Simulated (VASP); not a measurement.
Consider the following.

```
CELL_PARAMETERS angstrom
      0.00000     2.00204     2.00204
      2.00204     0.00000     2.00204
      2.00204     2.00204     0.00000
ATOMIC_POSITIONS crystal
  Li 0.00000 0.00000 0.00000
  F  0.50000 0.50000 0.50000
```

The numbers are results of PBEsol GGA, VASP's PBE PAW potentials (set 64) (plane waves; VASP), not measurements. Numerical set-up: 600 eV cut-off, 14×14×14 Γ-centred mesh, Gaussian smearing of 0.050 eV, potentials Li_sv F.

Each row applies one change to this cell, which was relaxed at other settings and keeps the small stress of the first row; at a fixed cut-off the stress holds a Pulay part, so it need not integrate to ΔE exactly. Stress is in GPa, positive when the cell is compressed; gaps are those on the k-mesh, and 0.00 means metallic.

| change | ΔE (meV/atom) | σxx | σyy | σzz | largest shear component, with its sign (GPa) | gap (eV) |
|---|---|---|---|---|---|---|
| none | 0.0 | -0.34 | -0.34 | -0.34 | 0.00 | 9.08 |
| isotropic strain of +0.5 % | 0.0 | -1.41 | -1.41 | -1.41 | 0.00 | 8.94 |
| isotropic strain of -0.5 % | 0.8 | 0.84 | 0.84 | 0.84 | 0.00 | 9.21 |
| isotropic strain of +1.0 % | 0.9 | -2.41 | -2.41 | -2.41 | 0.00 | 8.81 |
| isotropic strain of -1.0 % | 2.5 | 2.06 | 2.06 | 2.06 | 0.00 | 9.35 |
| isotropic strain of +1.5 % | 2.5 | -3.34 | -3.34 | -3.34 | 0.00 | 8.69 |
| isotropic strain of -1.5 % | 5.1 | 3.38 | 3.38 | 3.38 | 0.00 | 9.49 |
| isotropic strain of +2.0 % | 4.8 | -4.21 | -4.21 | -4.21 | 0.00 | 8.56 |
| isotropic strain of -2.0 % | 8.7 | 4.79 | 4.79 | 4.79 | 0.00 | 9.64 |
| isotropic strain of +2.5 % | 7.9 | -5.01 | -5.01 | -5.01 | 0.00 | 8.44 |
| isotropic strain of -2.5 % | 13.2 | 6.29 | 6.29 | 6.29 | 0.00 | 9.79 |
| isotropic strain of +3.0 % | 11.6 | -5.76 | -5.76 | -5.76 | 0.00 | 8.32 |
| isotropic strain of -3.0 % | 19.0 | 7.91 | 7.91 | 7.91 | 0.00 | 9.94 |

Failed runs are left out, and for metals the shear rows, which the mesh's noise covers.

The compound is LiF in the rock salt structure.
